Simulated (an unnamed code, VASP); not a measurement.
# Cross-check of PtSe2 between VASP and the unnamed code, part 2 of 3

Aim: how closely do two programs agree when they are given the same cell, functional and k mesh? The cell is taken from a series of runs on this material, whose earlier steps may have relaxed, scaled, displaced or heated it; both programs get it as it stands.

VASP 6.6.1 and the unnamed code.

So far: The starting structure; the unnamed code: zone-centre phonons, PBE, pair 1.

### 3. VASP: zone-centre phonons, PBE, pair 1

Level of this step: PBE; plane waves and PAW (Pt, Se) (VASP).

The same cell, functional and mesh now go to VASP, with its own data sets.

Lines of VASP's logs that name or quote its potential files are left out.

Input file INCAR:

```
SYSTEM = PtSe2
PREC = Accurate
ENCUT = 500
EDIFF = 1E-08
NELM = 120
ISMEAR = 0
SIGMA = 0.01
LREAL = .FALSE.
ALGO = Normal
GGA = PE
NBANDS = 17
LASPH = .TRUE.
LORBIT = 11
LWAVE = .FALSE.
LCHARG = .FALSE.
ISIF = 2
IBRION = 8
GGA_COMPAT = .FALSE.
EFERMI = MIDGAP
NELMDL = -8
KPAR = 2
```

Input file POSCAR:

```
PtSe2
1.0
    3.7856370320      0.0000000000      0.0000000000
   -1.8928185160      3.2459978606      0.0000000000
    0.0000000000      0.0000000000     29.9272000000
Pt Se
1 2
Direct
    0.0000000000      0.0000000000      0.3341441899
    0.3343382756      0.6686765513      0.3775074526
    0.6656617244      0.3313234487      0.2907809272
```

Input file KPOINTS:

```
Automatic mesh
0
Gamma
9 9 1
0 0 0
```

The projector-augmented-wave data sets are Pt and Se (PBE family, release 64).

Run with:

```sh
mpirun -np 2 vasp_std
```

Numbers of over 12 decimals in the logs are rounded to 6 here.

The log of the run:

```text
[banner, memory and clock lines left out]
running    2 mpi-ranks, on    1 nodes
 distrk:  each k-point on    1 cores,    2 groups
 distr:  one band on    1 cores,    1 groups

 POSCAR found type information on POSCAR PtSe
 POSCAR found :  2 types and       3 ions
 LDA part: xc-table for (Slater+PW92), standard interpolation
 POSCAR, INCAR and KPOINTS ok, starting setup
 FFT: planning ... GRIDC
 FFT: planning ... GRID_SOFT
 FFT: planning ... GRID
 WAVECAR not read
 entering main loop
       N       E                     dE             d eps       ncg     rms          rms(c)
DAV:   1     0.174412409951E+03    0.17441E+03   -0.65769E+03   850   0.871E+02
DAV:   2     0.520770431066E+01   -0.16920E+03   -0.16111E+03  1451   0.155E+02
DAV:   3    -0.148347767084E+02   -0.20042E+02   -0.19941E+02  1093   0.689E+01
DAV:   4    -0.151415011390E+02   -0.30672E+00   -0.30609E+00  1117   0.103E+01
DAV:   5    -0.151474929720E+02   -0.59918E-02   -0.59900E-02  1230   0.131E+00
DAV:   6    -0.151476546008E+02   -0.16163E-03   -0.16163E-03  1161   0.184E-01
DAV:   7    -0.151476599740E+02   -0.53732E-05   -0.53732E-05  1319   0.286E-02
DAV:   8    -0.151476600601E+02   -0.86179E-07   -0.86077E-07  1169   0.293E-03    0.118E+01
DAV:   9    -0.145188632675E+02    0.62880E+00   -0.49919E+00   995   0.203E+01    0.670E+00
DAV:  10    -0.143451214804E+02    0.17374E+00   -0.14482E+00   937   0.116E+01    0.308E+00
DAV:  11    -0.142969879133E+02    0.48134E-01   -0.10999E-01  1082   0.317E+00    0.709E-01
DAV:  12    -0.142929966793E+02    0.39912E-02   -0.26644E-02  1190   0.136E+00    0.208E-01
DAV:  13    -0.142931398178E+02   -0.14314E-03   -0.14557E-03  1124   0.260E-01    0.181E-01
DAV:  14    -0.142933973087E+02   -0.25749E-03   -0.31077E-04  1108   0.159E-01    0.137E-01
[...]
DAV:  25    -0.142933881540E+02   -0.16804E-05   -0.59155E-08   974   0.913E-04    0.895E-04
DAV:  26    -0.142933885277E+02   -0.37368E-06   -0.72229E-09   939   0.366E-04    0.870E-04
DAV:  27    -0.142933888410E+02   -0.31331E-06   -0.17491E-08   905   0.607E-04    0.193E-04
DAV:  28    -0.142933889949E+02   -0.15383E-06   -0.10379E-09   899   0.230E-04    0.216E-04
DAV:  29    -0.142933890729E+02   -0.78057E-07    0.43314E-10   871   0.801E-05    0.219E-04
DAV:  30    -0.142933891496E+02   -0.76653E-07   -0.20088E-09   797   0.223E-04    0.127E-04
DAV:  31    -0.142933891706E+02   -0.20987E-07    0.56503E-10   876   0.811E-05    0.445E-05
DAV:  32    -0.142933891783E+02   -0.77198E-08    0.75696E-10   840   0.413E-05
   1 F= -.14293389E+02 E0= -.14293389E+02  d E =0.000000E+00
 Linear response reoptimize wavefunctions to high precision
DAV:   1    -0.142933891813E+02   -0.30500E-08    0.81683E-10   774   0.138E-05
DAV:   2    -0.142933891813E+02    0.29104E-10    0.83228E-10   887   0.464E-06
 Linear response DOF=           6
 Linear response progress:
  Degree of freedom:   1/  6
       N       E                     dE             d eps       ncg     rms          rms(c)
RMM:   1    -0.253668127321E+00   -0.25367E+00   -0.25395E-01  1548   0.331E+00
RMM:   2    -0.246853725618E+00    0.68144E-02   -0.76317E-03  1309   0.519E-01    0.210E-01
RMM:   3    -0.246696485656E+00    0.15724E-03   -0.46496E-04  1280   0.129E-01    0.127E-01
RMM:   4    -0.247264695199E+00   -0.56821E-03   -0.75198E-04  1333   0.152E-01    0.229E-02
RMM:   5    -0.247239375786E+00    0.25319E-04   -0.45675E-05  1342   0.417E-02    0.993E-03
RMM:   6    -0.247245800924E+00   -0.64251E-05   -0.90778E-06  1401   0.166E-02    0.185E-03
RMM:   7    -0.247232415737E+00    0.13385E-04   -0.14112E-06  1451   0.661E-03    0.121E-03
RMM:   8    -0.247223648049E+00    0.87677E-05   -0.16468E-07  1410   0.218E-03    0.191E-04
RMM:   9    -0.247221475149E+00    0.21729E-05   -0.18051E-09  1518   0.704E-04    0.207E-04
RMM:  10    -0.247222233908E+00   -0.75876E-06   -0.10289E-08  1485   0.472E-04    0.342E-05
RMM:  11    -0.247222563314E+00   -0.32941E-06   -0.88606E-09  1532   0.999E-05    0.141E-05
RMM:  12    -0.247222708518E+00   -0.14520E-06    0.14759E-08  1508   0.330E-05    0.181E-06
RMM:  13    -0.247222719621E+00   -0.11104E-07    0.78444E-09  1587   0.127E-05    0.268E-06
RMM:  14    -0.247222703289E+00    0.16332E-07    0.34705E-09  1520   0.120E-05    0.274E-07
RMM:  15    -0.247222701998E+00    0.12909E-08   -0.27170E-09  1372   0.927E-06    0.303E-07
 first order change of Fermi-energy   0.10684E-02
 force on displaced ion       1 direction 1 : -14.234   0.000   0.000
 Linear response progress:
  Degree of freedom:   2/  6
       N       E                     dE             d eps       ncg     rms          rms(c)
RMM:   1    -0.253254997960E+00   -0.25325E+00   -0.25090E-01  1575   0.332E+00
RMM:   2    -0.246785136544E+00    0.64699E-02   -0.75259E-03  1312   0.518E-01    0.210E-01
RMM:   3    -0.246631257272E+00    0.15388E-03   -0.47209E-04  1286   0.130E-01    0.127E-01
RMM:   4    -0.247211016313E+00   -0.57976E-03   -0.76521E-04  1346   0.153E-01    0.232E-02
RMM:   5    -0.247184693594E+00    0.26323E-04   -0.46938E-05  1403   0.422E-02    0.102E-02
RMM:   6    -0.247190458824E+00   -0.57652E-05   -0.98695E-06  1491   0.170E-02    0.273E-03
RMM:   7    -0.247185282767E+00    0.51761E-05   -0.90764E-07  1504   0.521E-03    0.102E-03
RMM:   8    -0.247174704992E+00    0.10578E-04   -0.11318E-07  1489   0.179E-03    0.677E-04
[...]
RMM:   3    -0.284057409003E+00    0.22067E-03   -0.88353E-04  1465   0.164E-01    0.127E-01
RMM:   4    -0.284456151881E+00   -0.39874E-03   -0.60147E-04  1500   0.133E-01    0.470E-02
RMM:   5    -0.284595213684E+00   -0.13906E-03   -0.99852E-05  1506   0.483E-02    0.179E-02
RMM:   6    -0.284583591312E+00    0.11622E-04   -0.57748E-05  1476   0.382E-02    0.479E-03
RMM:   7    -0.284579669509E+00    0.39218E-05   -0.46976E-06  1470   0.123E-02    0.205E-03
RMM:   8    -0.284551628435E+00    0.28041E-04   -0.23505E-07  1510   0.257E-03    0.484E-04
RMM:   9    -0.284554245006E+00   -0.26166E-05   -0.15211E-08  1501   0.592E-04    0.201E-04
RMM:  10    -0.284553731582E+00    0.51342E-06   -0.23801E-08  1539   0.503E-04    0.925E-05
RMM:  11    -0.284553804323E+00   -0.72742E-07   -0.14633E-10  1527   0.284E-04    0.570E-05
RMM:  12    -0.284554401385E+00   -0.59706E-06    0.41248E-08  1570   0.211E-04    0.304E-05
RMM:  13    -0.284554487467E+00   -0.86083E-07    0.15750E-07  1577   0.126E-04    0.253E-05
RMM:  14    -0.284554330895E+00    0.15657E-06   -0.26804E-07  1611   0.870E-05    0.184E-05
RMM:  15    -0.284554108737E+00    0.22216E-06   -0.40543E-08  1613   0.781E-05    0.114E-05
RMM:  16    -0.284554158388E+00   -0.49651E-07   -0.81909E-08  1632   0.410E-05    0.698E-06
RMM:  17    -0.284554224408E+00   -0.66020E-07   -0.35137E-08  1638   0.322E-05    0.335E-06
RMM:  18    -0.284554217043E+00    0.73659E-08   -0.41881E-08  1632   0.185E-05    0.185E-06
 first order change of Fermi-energy   0.29434E-05
 force on displaced ion       1 direction 3 :   0.000  -0.092 -15.843
 Linear response progress:
  Degree of freedom:   4/  6
       N       E                     dE             d eps       ncg     rms          rms(c)
RMM:   1    -0.762251318658E-01   -0.76225E-01    0.62137E-02  3333   0.150E+00
RMM:   2    -0.755383523853E-01    0.68678E-03   -0.22892E-03  2203   0.245E-01    0.105E-01
RMM:   3    -0.755320814253E-01    0.62710E-05   -0.10282E-04  2259   0.514E-02    0.606E-02
RMM:   4    -0.755770082391E-01   -0.44927E-04   -0.29147E-05  2395   0.364E-02    0.579E-03
RMM:   5    -0.755672019997E-01    0.98062E-05   -0.82625E-07  2476   0.593E-03    0.203E-03
RMM:   6    -0.755611434298E-01    0.60586E-05   -0.12270E-07  2496   0.227E-03    0.419E-04
RMM:   7    -0.755620446041E-01   -0.90117E-06    0.36756E-10  2525   0.673E-04    0.184E-04
RMM:   8    -0.755624146620E-01   -0.37006E-06   -0.69577E-08  2524   0.309E-04    0.655E-05
RMM:   9    -0.755623392535E-01    0.75408E-07   -0.75901E-08  2554   0.948E-05    0.350E-05
RMM:  10    -0.755622959206E-01    0.43333E-07   -0.17858E-09  2492   0.800E-05    0.676E-06
RMM:  11    -0.755623142004E-01   -0.18280E-07   -0.28975E-08  2620   0.211E-05    0.378E-06
RMM:  12    -0.755623322385E-01   -0.18038E-07   -0.45535E-08  2524   0.140E-05    0.155E-06
RMM:  13    -0.755623378781E-01   -0.56395E-08   -0.65910E-08  2410   0.117E-05    0.397E-07
 first order change of Fermi-energy  -0.69148E-03
 force on displaced ion       2 direction 1 :  -7.701   0.001  -0.000
 Linear response progress:
  Degree of freedom:   5/  6
       N       E                     dE             d eps       ncg     rms          rms(c)
RMM:   1    -0.759738374125E-01   -0.75974E-01    0.61988E-02  2040   0.150E+00
RMM:   2    -0.753554401569E-01    0.61840E-03   -0.22598E-03  1338   0.240E-01    0.105E-01
RMM:   3    -0.753443066972E-01    0.11133E-04   -0.85663E-05  1389   0.506E-02    0.604E-02
RMM:   4    -0.753897656907E-01   -0.45459E-04   -0.34533E-05  1454   0.361E-02    0.583E-03
RMM:   5    -0.753812337448E-01    0.85319E-05   -0.18068E-06  1539   0.607E-03    0.254E-03
RMM:   6    -0.753759117553E-01    0.53220E-05   -0.92395E-09  1530   0.256E-03    0.870E-04
RMM:   7    -0.753745180475E-01    0.13937E-05   -0.22008E-08  1523   0.926E-04    0.294E-04
RMM:   8    -0.753753847971E-01   -0.86675E-06   -0.63912E-08  1538   0.535E-04    0.658E-05
RMM:   9    -0.753752760706E-01    0.10873E-06   -0.44576E-09  1561   0.116E-04    0.362E-05
RMM:  10    -0.753752101118E-01    0.65959E-07   -0.14303E-10  1533   0.796E-05    0.799E-06
RMM:  11    -0.753752224120E-01   -0.12300E-07    0.61695E-09  1585   0.219E-05    0.452E-06
RMM:  12    -0.753752325173E-01   -0.10105E-07    0.75788E-09  1537   0.133E-05    0.268E-06
RMM:  13    -0.753752454669E-01   -0.12950E-07   -0.14107E-08  1512   0.141E-05    0.816E-07
RMM:  14    -0.753752445879E-01    0.87895E-09    0.28798E-09  1421   0.105E-05    0.590E-07
 first order change of Fermi-energy   0.67888E+00
 force on displaced ion       2 direction 2 :  -0.000  -7.837  -0.039
 Linear response progress:
  Degree of freedom:   6/  6
       N       E                     dE             d eps       ncg     rms          rms(c)
RMM:   1    -0.114395732986E+00   -0.11440E+00    0.54390E-02  1950   0.145E+00
RMM:   2    -0.113310758930E+00    0.10850E-02   -0.21310E-03  1362   0.247E-01    0.154E-01
RMM:   3    -0.113122565293E+00    0.18819E-03   -0.16502E-04  1525   0.598E-02    0.957E-02
RMM:   4    -0.113036278052E+00    0.86287E-04   -0.13400E-04  1531   0.601E-02    0.255E-02
RMM:   5    -0.113036502123E+00   -0.22407E-06   -0.25172E-05  1522   0.246E-02    0.801E-03
RMM:   6    -0.113061653370E+00   -0.25151E-04   -0.17088E-06  1490   0.698E-03    0.279E-03
RMM:   7    -0.113068313606E+00   -0.66602E-05   -0.39811E-07  1537   0.246E-03    0.916E-04
RMM:   8    -0.113069430688E+00   -0.11171E-05   -0.28617E-08  1531   0.972E-04    0.519E-04
RMM:   9    -0.113070589631E+00   -0.11589E-05   -0.59896E-08  1538   0.935E-04    0.260E-04
RMM:  10    -0.113073762964E+00   -0.31733E-05   -0.34336E-08  1509   0.463E-04    0.178E-04
RMM:  11    -0.113077629831E+00   -0.38669E-05   -0.69147E-08  1561   0.594E-04    0.774E-05
RMM:  12    -0.113078489073E+00   -0.85924E-06    0.72729E-08  1627   0.301E-04    0.435E-05
RMM:  13    -0.113078741618E+00   -0.25254E-06    0.22999E-08  1594   0.151E-04    0.270E-05
RMM:  14    -0.113078840510E+00   -0.98892E-07    0.31606E-07  1670   0.152E-04    0.121E-05
RMM:  15    -0.113078884720E+00   -0.44210E-07    0.25276E-07  1644   0.618E-05    0.686E-06
RMM:  16    -0.113078900116E+00   -0.15396E-07   -0.52277E-09  1654   0.561E-05    0.359E-06
RMM:  17    -0.113078917492E+00   -0.17376E-07    0.66947E-08  1593   0.304E-05    0.275E-06
RMM:  18    -0.113078926770E+00   -0.92776E-08    0.31528E-08  1586   0.231E-05    0.122E-06
 first order change of Fermi-energy   0.19456E+00
 force on displaced ion       2 direction 3 :   0.000  -0.040  -9.522
 Linear response finished
```

OUTCAR, selected parts (step 3):

```text
ion  position               nearest neighbor table
   1  0.000  0.000  0.334-   2 2.53   3 2.53   2 2.53   3 2.53   2 2.53   3 2.53
   2  0.334  0.669  0.378-   1 2.53   1 2.53   1 2.53
   3  0.666  0.331  0.291-   1 2.53   1 2.53   1 2.53

  LATTYP: Found a base centered orthorhombic cell.
 ALAT       =     3.7856370320
 B/A-ratio  =     1.7149017897
 C/A-ratio  =     7.9054594371

 Subroutine GETGRP returns: Found  4 space group operations
 (whereof  2 operations were pure point group operations)

The static configuration has the point symmetry C_1h.
 The point group associated with its full space group is C_2h.

 Found     25 irreducible k-points:

   k-points           NKPTS =     25   k-points in BZ     NKDIM =     25   number of bands    NBANDS=     17

   dimension x,y,z NGX =    28 NGY =   28 NGZ =  224
   dimension x,y,z NGXF=    56 NGYF=   56 NGZF=  448

   ENCUT  =  500.0 eV  36.75 Ry    6.06 a.u.   6.90  6.85 54.56*2*pi/ulx,y,z

   NELECT =      22.0000    total number of electrons

 k-points in reciprocal lattice and weights: Automatic mesh
   0.00000000  0.00000000  0.00000000       0.012
   0.11111111  0.00000000  0.00000000       0.049
   0.22222222 -0.00000000  0.00000000       0.049
   0.33333333  0.00000000  0.00000000       0.049
   0.44444444 -0.00000000  0.00000000       0.049
   0.00000000  0.11111111  0.00000000       0.025
   0.11111111  0.11111111  0.00000000       0.049
   0.22222222  0.11111111  0.00000000       0.049
   0.33333333  0.11111111  0.00000000       0.049
[...]
0.00000000  0.44444444  0.00000000       0.025
   0.11111111  0.44444444  0.00000000       0.025

 average (electrostatic) potential at core
       1 -77.9524       2 -61.9412       3 -61.9412

  Total       -0.5714164     -0.1678146     -0.0173428      0.0000000     -0.0004665      0.0000000
  in kB       -2.4894878     -0.7311172     -0.0755573      0.0000000     -0.0020323      0.0000000
  external PRESSURE =      -1.0987208 kB  Pullay stress =       0.0000000 kB

  energy-cutoff  :      500.00
  volume of cell :      367.75
      direct lattice vectors                 reciprocal lattice vectors
     3.785637032  0.000000000  0.000000000     0.264156334  0.154035838  0.000000000
    -1.892818516  3.245997861  0.000000000     0.000000000  0.308071676  0.000000000
     0.000000000  0.000000000 29.927200000     0.000000000  0.000000000  0.033414419

 POSITION                                       TOTAL-FORCE (eV/Angst)
 -----------------------------------------------------------------------------------
      0.00000      0.00000     10.00000         0.000000      0.000000      0.000000
     -0.00000      2.17052     11.29774         0.000000     -0.000171     -0.001395
      1.89282      1.07548      8.70226        -0.000000      0.000171      0.001395
 -----------------------------------------------------------------------------------
    total drift:                               -0.000000     -0.000000     -0.000032

 Eigenvectors and eigenvalues of the dynamical matrix
 ----------------------------------------------------

   1 f  =    6.661013 THz    41.852377 2PiTHz  222.187467 cm-1    27.547723 meV
             X         Y         Z           dx          dy          dz
      0.000000  0.000000 10.000000     0.000000   -0.046504   -0.667360
     -0.000000  2.170523 11.297741    -0.000000    0.036612    0.524303
      1.892819  1.075475  8.702259    -0.000000    0.036612    0.524303

   2 f  =    6.376195 THz    40.062816 2PiTHz  212.686980 cm-1    26.369813 meV
             X         Y         Z           dx          dy          dz
      0.000000  0.000000 10.000000    -0.000000   -0.667064    0.046589
     -0.000000  2.170523 11.297741     0.000000    0.524491   -0.036558
      1.892819  1.075475  8.702259     0.000000    0.524491   -0.036558

   3 f  =    6.314650 THz    39.676113 2PiTHz  210.634036 cm-1    26.115280 meV
             X         Y         Z           dx          dy          dz
      0.000000  0.000000 10.000000    -0.668735    0.000000   -0.000000
     -0.000000  2.170523 11.297741     0.525734   -0.000000   -0.000000
      1.892819  1.075475  8.702259     0.525734   -0.000000    0.000000

   4 f  =    5.868859 THz    36.875129 2PiTHz  195.764068 cm-1    24.271640 meV
             X         Y         Z           dx          dy          dz
      0.000000  0.000000 10.000000    -0.000000   -0.000000   -0.000000
     -0.000000  2.170523 11.297741     0.000000    0.008412    0.707057
      1.892819  1.075475  8.702259    -0.000000   -0.008412   -0.707057

   5 f  =    5.101363 THz    32.052809 2PiTHz  170.163156 cm-1    21.097533 meV
             X         Y         Z           dx          dy          dz
      0.000000  0.000000 10.000000     0.000000   -0.000000    0.000000
     -0.000000  2.170523 11.297741    -0.000000    0.707057   -0.008412
      1.892819  1.075475  8.702259     0.000000   -0.707057    0.008412

   6 f  =    5.062565 THz    31.809036 2PiTHz  168.869003 cm-1    20.937079 meV
             X         Y         Z           dx          dy          dz
      0.000000  0.000000 10.000000    -0.000000    0.000000    0.000000
     -0.000000  2.170523 11.297741     0.707107    0.000000   -0.000000
      1.892819  1.075475  8.702259    -0.707107   -0.000000    0.000000

   7 f/i=    0.001007 THz     0.006325 2PiTHz    0.033576 cm-1     0.004163 meV
             X         Y         Z           dx          dy          dz
      0.000000  0.000000 10.000000     0.743501   -0.000000   -0.000000
     -0.000000  2.170523 11.297741     0.472867   -0.000000   -0.000000
      1.892819  1.075475  8.702259     0.472867   -0.000000   -0.000000

   8 f/i=    0.001197 THz     0.007519 2PiTHz    0.039916 cm-1     0.004949 meV
             X         Y         Z           dx          dy          dz
      0.000000  0.000000 10.000000    -0.000000    0.019506   -0.743019
     -0.000000  2.170523 11.297741    -0.000000    0.012443   -0.472881
      1.892819  1.075475  8.702259    -0.000000    0.012443   -0.472881

   9 f/i=    0.001494 THz     0.009384 2PiTHz    0.049820 cm-1     0.006177 meV
             X         Y         Z           dx          dy          dz
      0.000000  0.000000 10.000000     0.000000    0.743291    0.019557
     -0.000000  2.170523 11.297741     0.000000    0.472667    0.012403
      1.892819  1.075475  8.702259     0.000000    0.472667    0.012403

 ELASTIC MODULI CONTR FROM IONIC RELAXATION (kBar)
 Direction    XX          YY          ZZ          XY          YZ          ZX
 --------------------------------------------------------------------------------
 XX        -131.4193    -72.7306   -129.5469     -0.0000     60.0954      0.0000
 YY         -72.7306   -138.3505   -130.9975      0.0000    -65.6905     -0.0000
 ZZ        -129.5469   -130.9975   -163.5512     -0.0000     -0.5772      0.0000
 XY          -0.0000      0.0000     -0.0000    -31.5749      0.0000     59.7140
 YZ          60.0954    -65.6905     -0.5772      0.0000   -127.2856     -0.0000
 ZX           0.0000     -0.0000      0.0000     59.7140     -0.0000   -112.9303
 --------------------------------------------------------------------------------
```

### 4. Differences

Known differences besides the potentials themselves: fixed occupations in the unnamed code, narrow Gaussian smearing in VASP; the unnamed code cuts the interaction across the vacuum, VASP repeats the sheet without a dipole correction; the data sets hold 50 valence electrons in the unnamed code (on its PAW soft_1 files) and 22 in VASP; the cutoff is 420 eV in the unnamed code and 500 eV in VASP. Total energies have different zeros and are not compared.

The two programs side by side:

```csv
quantity,unnamed code,VASP,difference
optical mode 1 (cm⁻¹),168.8,168.9,-0.03 %
optical mode 2 (cm⁻¹),170.2,170.2,+0.05 %
optical mode 3 (cm⁻¹),195.6,195.8,-0.09 %
optical mode 4 (cm⁻¹),210.3,210.6,-0.18 %
optical mode 5 (cm⁻¹),212.3,212.7,-0.17 %
optical mode 6 (cm⁻¹),221.8,222.2,-0.20 %
```

Modes are paired by rising frequency, not by their patterns, so a pair may set unlike modes beside each other; they are those without the splitting of longitudinal modes. Where the cell holds vacuum, a pressure given here is an average over it and none of the material.

(Part 2 of 3 ends here.)

[Lines on the potential files, build, host, timing and source positions are cut from VASP's logs without a mark.]

[Logs are printed without paths, hosts, clocks, repeated set-up lines and the standing remarks that a program may print on its own settings, such as how far it seeks lower states.]

[Hosts, paths, dates, database ids (printed as entryN), source tags and the programs' standing remarks are cut or masked in the printed files.]

[VASP runs that did not converge can be left out without a line of their own.]
